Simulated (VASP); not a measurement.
Calculation: LDA (Ceperley-Alder, Perdew-Zunger) + U (Dudarev), VASP's LDA PAW potentials (set 64) (plane waves; VASP 6.6.1).

The input files of a VASP run:

### KPOINTS
```
K-points
0
gamma
4 4 4
```

**INCAR**
```
SYSTEM = Sr2Co(ClO)2
PREC = Accurate
ENCUT = 400
EDIFF = 1E-6
NELM = 100
ALGO = Normal
LREAL = .FALSE.
LASPH = .TRUE.
ISMEAR = -1
SIGMA = 0.05
LMAXMIX = 4
LWAVE = .FALSE.
LCHARG = .FALSE.
ISIF = 2
ISPIN = 2
LORBIT = 11
LDAU = .TRUE.
LDAUTYPE = 2
LDAUL = -1 2 -1 -1
LDAUU = 0 4.0 0 0
LDAUJ = 0 0 0 0
```

File POSCAR:
```
Sr2Co(ClO)2
1
   -2.0410480000     2.0410480000     7.7047950000
    2.0410480000    -2.0410480000     7.7047950000
    2.0410480000     2.0410480000    -7.7047950000
Sr Co Cl O
2 1 2 2
Direct
  0.3925000000   0.3925000000   0.0000000000
  0.6075000000   0.6075000000   0.0000000000
  0.0000000000   0.0000000000   0.0000000000
  0.8202000000   0.8202000000   0.0000000000
  0.1798000000   0.1798000000   0.0000000000
  0.0000000000   0.5000000000   0.5000000000
  0.5000000000   0.0000000000   0.5000000000
```

POTCAR, in this order: Sr_sv Co Cl O (LDA.64 set). Program: vasp_std. The INCAR's line for the spin-polarised start is left out here.

At this cut-off the stress carries a Pulay error, which pulls relaxed volumes low. The run has a spin-polarised start. With one Co in the cell, the order is ferromagnetic. Other spin orders were not tried in this run.

**Question.** What does the run give for the energy per atom (σ→0), cell moment, pressure, largest force, band gap (on the k-mesh)?

**Answer.** 
energy per atom (σ→0): -5.859 eV/atom
cell moment: 2.99 μB
band gap (on the k-mesh): 0.23 eV
pressure: -8.51 GPa
largest force: 0.347 eV/Å

File OSZICAR:
```
...
DAV:  12    -0.410100549526E+02   -0.70052E-02   -0.12131E-02  2461   0.845E-01    0.863E-01
DAV:  13    -0.410118137512E+02   -0.17588E-02   -0.29865E-03  2645   0.481E-01    0.667E-01
DAV:  14    -0.410124925035E+02   -0.67875E-03   -0.48753E-03  2520   0.836E-01    0.273E-01
DAV:  15    -0.410126833063E+02   -0.19080E-03   -0.12430E-03  2549   0.405E-01    0.128E-01
DAV:  16    -0.410127209578E+02   -0.37652E-04   -0.28289E-04  2600   0.167E-01    0.355E-02
DAV:  17    -0.410127296619E+02   -0.87041E-05   -0.87658E-05  2544   0.112E-01    0.191E-02
DAV:  18    -0.410127301834E+02   -0.52148E-06   -0.69673E-06  2288   0.198E-02
   1 F= -.41012730E+02 E0= -.41011788E+02  d E =-.188483E-02  mag=     2.9891
```

The structure comes from a computed database's CoSr2Cl2O2 entry; how it stands against other phases isn't given here. The cell was not relaxed at this level. The k-mesh is coarse (spacing up to 0.54 per Å, 2π included), so the numbers may not be converged in it. The run is one of a series of settings (LDAU = .TRUE., LDAUJ = 0 0 0 0, LDAUL = -1 2 -1 -1, LDAUTYPE = 2, LDAUU = 0 4.0 0 0 against the base run), some of them coarse on purpose.
